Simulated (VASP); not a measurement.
# TePdSe in VASP: notebook, part 2 of 3

VASP 6.6.1. The steps go on from the part before.

### Step 4. Single point, PBE+D3(BJ) (upper layer slid by (0/6, 0/6) of the cell)

INCAR

```
SYSTEM = TePdSe
PREC = Accurate ; ENCUT = 520
EDIFF = 1E-6 ; ISMEAR = 0
SIGMA = 0.1 ; LREAL = .False.
LASPH = .True. ; NELM = 100
ALGO = Fast ; ISIF = 2
LWAVE = .False. ; LCHARG = .False.
LDIPOL = .True. ; IDIPOL = 3
DIPOL = 0.5 0.5 0.392 ; GGA = PE
IVDW = 12 ; NBANDS = 31
```

KPOINTS

```
regular mesh
0
Gamma
  9 9 1
  0 0 0
```

POSCAR

```
TePdSe
1.0
    3.6840129341      0.0000000000      0.0000000000
   -1.8420064670      3.1904487888      0.0000000000
    0.0000000000      0.0000000000     23.6296283445
Pd Se Te
2 2 2
Direct
    0.0000000000      0.0000000000      0.2601886533
    0.0000000000      0.0000000000      0.5244038115
    0.3333333333      0.6666666667      0.3201410560
    0.3333333333      0.6666666667      0.4644514087
    0.3333333333      0.6666666667      0.1904388818
    0.3333333333      0.6666666667      0.5941535829
```

Potentials or basis: VASP PAW PBE potentials, release 64 (Pd, Se, Te).

Started as:

```bash
$ cat potpaw_PBE.64/Pd/POTCAR potpaw_PBE.64/Se/POTCAR potpaw_PBE.64/Te/POTCAR > POTCAR
$ mpirun -np 1 vasp_std > vasp.out
```

OUTCAR:

```text
SYSTEM = TePdSe
   PREC = Accurate
   ENCUT = 520
   EDIFF = 1E-6
   ISMEAR = 0
   LREAL = .False.
   LASPH = .True.
   NELM = 100
   ISIF = 2
   GGA = PE
   IVDW = 12
 IVDW          = 12

 ion  position               nearest neighbor table
   1  0.000  0.000  0.260-   3 2.56   3 2.56   3 2.56   5 2.69   5 2.69   5 2.69
   2  0.000  0.000  0.524-   4 2.56   4 2.56   4 2.56   6 2.69   6 2.69   6 2.69
   3  0.333  0.667  0.320-   1 2.56   1 2.56   1 2.56   5 3.06
   4  0.333  0.667  0.464-   2 2.56   2 2.56   2 2.56   6 3.06
   5  0.333  0.667  0.190-   1 2.69   1 2.69   1 2.69   3 3.06
   6  0.333  0.667  0.594-   2 2.69   2 2.69   2 2.69   4 3.06

  LATTYP: Found a hexagonal cell.
 ALAT       =     3.6840129341
 C/A-ratio  =     6.4141002671

  Lattice vectors:

 A1 = (   3.6840129341,   0.0000000000,   0.0000000000)
 A2 = (  -1.8420064670,   3.1904487888,   0.0000000000)
 A3 = (   0.0000000000,   0.0000000000,  23.6296283445)

Analysis of symmetry for initial positions (statically):
=====================================================================
 Subroutine PRICEL returns:
 Original cell was already a primitive cell.

 Routine SETGRP: Setting up the symmetry group for a
 hexagonal supercell.

 Subroutine GETGRP returns: Found 12 space group operations
 (whereof  6 operations were pure point group operations)
 out of a pool of 24 trial point group operations.

The static configuration has the point symmetry C_3v.
 The point group associated with its full space group is D_3h.

Analysis of symmetry for dynamics (positions and initial velocities):
=====================================================================
 Subroutine PRICEL returns:
 Original cell was already a primitive cell.

 Routine SETGRP: Setting up the symmetry group for a
 hexagonal supercell.

 Subroutine GETGRP returns: Found 12 space group operations
 (whereof  6 operations were pure point group operations)
 out of a pool of 24 trial point group operations.

The dynamic configuration has the point symmetry C_3v.
 The point group associated with its full space group is D_3h.

 Subroutine INISYM returns: Found 12 space group operations
 (whereof  6 operations are pure point group operations),
 and found     1 'primitive' translations

----------------------------------------------------------------------------------------

                                     Primitive cell

  volume of cell :     277.7345

  direct lattice vectors                    reciprocal lattice vectors
     3.684012934  0.000000000  0.000000000     0.271443130  0.156717764  0.000000000
    -1.842006467  3.190448789  0.000000000     0.000000000  0.313435528  0.000000000
     0.000000000  0.000000000 23.629628344     0.000000000  0.000000000  0.042319752

  length of vectors
     3.684012934  3.684012934 23.629628344     0.313435528  0.313435528  0.042319752

  position of ions in fractional coordinates (direct lattice)
     0.000000000  0.000000000  0.260188653
     0.000000000  0.000000000  0.524403812
     0.333333333  0.666666667  0.320141056
     0.333333333  0.666666667  0.464451409
     0.333333333  0.666666667  0.190438882
     0.333333333  0.666666667  0.594153583

  ion indices of the primitive-cell ions
   primitive index   ion index
                 1           1
                 2           2
[... 47 lines left out ...]
   total plane-waves  NPLWV = 141120
   dimension x,y,z NGX =    28 NGY =   28 NGZ =  180
   dimension x,y,z NGXF=    56 NGYF=   56 NGZF=  360
   ions per type =               2   2   2
   NGX,Y,Z   is equivalent  to a cutoff of  12.64, 12.64, 12.66 a.u.
   NGXF,Y,Z  is equivalent  to a cutoff of  25.27, 25.27, 25.33 a.u.
 SYSTEM =  TePdSe
   PREC   = accura    normal or accurate (medium, high low for compatibility)
   ISTART =      0    job   : 0-new  1-cont  2-samecut
   ICHARG =      2    charge: 1-file 2-atom 10-const
   ISPIN  =      1    spin polarized calculation?
   LNONCOLLINEAR =      F non collinear calculations
   LSORBIT =      F    spin-orbit coupling
   LASPH  =      T    aspherical Exc in radial PAW
   ENCUT  =  520.0 eV  38.22 Ry    6.18 a.u.   6.85  6.85 43.94*2*pi/ulx,y,z
   NELM   =    100;   NELMIN=  2; NELMDL= -5     # of ELM steps
   EDIFF  = 0.1E-05   stopping-criterion for ELM
   LREAL  =      F    real-space projection
   EDIFFG = 0.1E-04   stopping-criterion for IOM
   NSW    =      0    number of steps for IOM
   IBRION =     -1    ionic relax: 0-MD 1-quasi-New 2-CG
   NFREE  =      0    steps in history (QN), initial steepest desc. (CG)
   ISIF   =      2    stress and relaxation
   ISYM   =      2    0-nonsym 1-usesym 2-fastsym
   POTIM  = 0.5000    time-step for ionic-motion
   TEBEG  =    0.0;   TEEND  =   0.0 temperature during run
   PSTRESS=    0.0 pullay stress
   NELECT =      44.0000    total number of electrons
   NUPDOWN=      -1.0000    fix difference up-down
   EMIN   =  10.00;   EMAX   =-10.00  energy-range for DOS
   EFERMI =   0.00;   METHOD = LEGACY
   ISMEAR =     0;   SIGMA  =   0.10  broadening in eV -4-tet -1-fermi 0-gaus
   EFERMI_NEDOS =   21; number of points for ismear=-14 and -15
   IALGO  =     68    algorithm
   IMIX   =      4    mixing-type and parameters
     AMIX     =   0.40;   BMIX     =  1.00
     AMIX_MAG =   1.60;   BMIX_MAG =  1.00
  volume/ion in A,a.u.               =      46.29       312.37
  Fermi-wavevector in a.u.,A,eV,Ry     =   0.885827  1.673971 10.676359  0.784690
  Thomas-Fermi vector in A             =   2.006913
   LORBIT       =      0    0 simple, 1 ext, 2 COOP (PROOUT), +10 PAW based schemes
   GGA     = PE    functional components
   LHFCALC =     F    Hartree Fock is set to
   AEXX    =    0.0000 exact exchange contribution
   IVDW    =    12    specifies the selected vdW correction
   LEPSILON=     F    determine dielectric tensor
   LRPA    =     F    only Hartree local field effects (RPA)
 non-spin polarized calculation
 RMM-DIIS sequential band-by-band and
 Gauss-broadening in eV      SIGMA  =   0.10
  energy-cutoff  :      520.00
  volume of cell :      277.73
 maximum number of plane-waves:      7515
 NGX is ok and might be reduce to    28
   NGX = 13   NGY = 13   NGZ = 87

 dipolmoment           0.000000      0.000000      0.000001 electrons x Angstroem

 number of electron      43.9999993 magnetization

 dipolmoment           0.000000      0.000000     -0.000001 electrons x Angstroem

 Free energy of the ion-electron system (eV)
  ---------------------------------------------------
  ext. energy  EPLUGINS =         0.00000000
  ---------------------------------------------------
  free energy    TOTEN  =       -24.06127352 eV

  energy without entropy =      -24.03613226  energy(sigma->0) =      -24.04870289

 E-fermi :   1.1406     XC(G=0):  -5.8254

 val. band max:        1.1029047757   @ k =   0.3333   0.2222   0.0000
 cond. band min:       1.1437014029   @ k =   0.1111   0.1111   0.0000
 fundamental gap:      0.0407966272
 Fermi energy:         1.1406238876

 k-point     1 :       0.0000    0.0000    0.0000
  band No.  band energies     occupation
      1     -12.9761      2.00000
      2     -12.8051      2.00000
      3     -11.1244      2.00000
      4     -11.0403      2.00000
      5      -4.7501      2.00000
      6      -4.2940      2.00000
[... 397 lines left out ...]
     30       6.1234      0.00000
     31       8.3504      0.00000

------------------------ aborting loop because EDIFF is reached ----------------------------------------

 vacuum level on the upper side and lower side of the slab       (xc-potential included)        -0.133        -0.132

 Edisp (eV)   -2.19871

 E8    (eV) :    -0.9899

  FORCE on cell =-STRESS in cart. coord.  units (eV):
  Direction    XX          YY          ZZ          XY          YZ          ZX
  --------------------------------------------------------------------------------------
  -------------------------------------------------------------------------------------
  Total       0.09142     0.09142    -1.09152     0.00000     0.00000     0.00000
  in kB       0.52739     0.52739    -6.29670     0.00000     0.00000     0.00000
  external pressure =       -1.75 kB  Pullay stress =        0.00 kB

 VOLUME and BASIS-vectors are now :
 -----------------------------------------------------------------------------
  energy-cutoff  :      520.00
  volume of cell :      277.73
      direct lattice vectors                 reciprocal lattice vectors
     3.684012934  0.000000000  0.000000000     0.271443130  0.156717764  0.000000000
    -1.842006467  3.190448789  0.000000000     0.000000000  0.313435528  0.000000000
     0.000000000  0.000000000 23.629628344     0.000000000  0.000000000  0.042319752

 POSITION                                       TOTAL-FORCE (eV/Angst)
 -----------------------------------------------------------------------------------
      0.00000      0.00000      6.14816         0.000000     -0.000000      0.240680
      0.00000      0.00000     12.39147         0.000000     -0.000000     -0.240680
     -0.00000      2.12697      7.56481        -0.000000      0.000000      0.312685
     -0.00000      2.12697     10.97481        -0.000000     -0.000000     -0.312685
     -0.00000      2.12697      4.50000         0.000000     -0.000000     -0.159671
     -0.00000      2.12697     14.03963         0.000000     -0.000000      0.159671
 -----------------------------------------------------------------------------------
    total drift:                                0.000000     -0.000000     -0.000151

  FREE ENERGIE OF THE ION-ELECTRON SYSTEM (eV)
  ---------------------------------------------------
  free  energy   TOTEN  =       -26.2599835561 eV

  energy  without entropy=      -26.2348422991  energy(sigma->0) =      -26.24741293

 vacuum level on the upper side and lower side of the slab         5.430         5.430
```

Wall time 3 min (1 thread of Intel Xeon Platinum 8259CL at 2.50GHz (Skylake/Cascade Lake), shared host); peak memory 0.44 GiB.

Results:

| Item | Value |
| --- | --- |
| Free energy | -26.2600 eV |
| Largest force | 0.313 eV/Å |
| Band gap on the k mesh | none (metal or under the smearing width) |
| Dispersion energy per atom | -0.366 eV |

Forces in eV/Å, atoms in the order of the input:
```
Pd   0.000  0.000  0.241
Pd   0.000  0.000 -0.241
Se   0.000  0.000  0.313
Se   0.000  0.000 -0.313
Te   0.000  0.000 -0.160
Te   0.000  0.000  0.160
```

Levels at points of the mesh, in eV from the Fermi level:
| k point | band 20 | band 21 | band 22 | band 23 | band 24 | band 25 |
| --- | --- | --- | --- | --- | --- | --- |
| (0.00, 0.00, 0.00) | 0.59 | 0.81 | 0.81 | 1.53 | 1.53 | 1.53 |

(Part 2 of 3 ends here.)
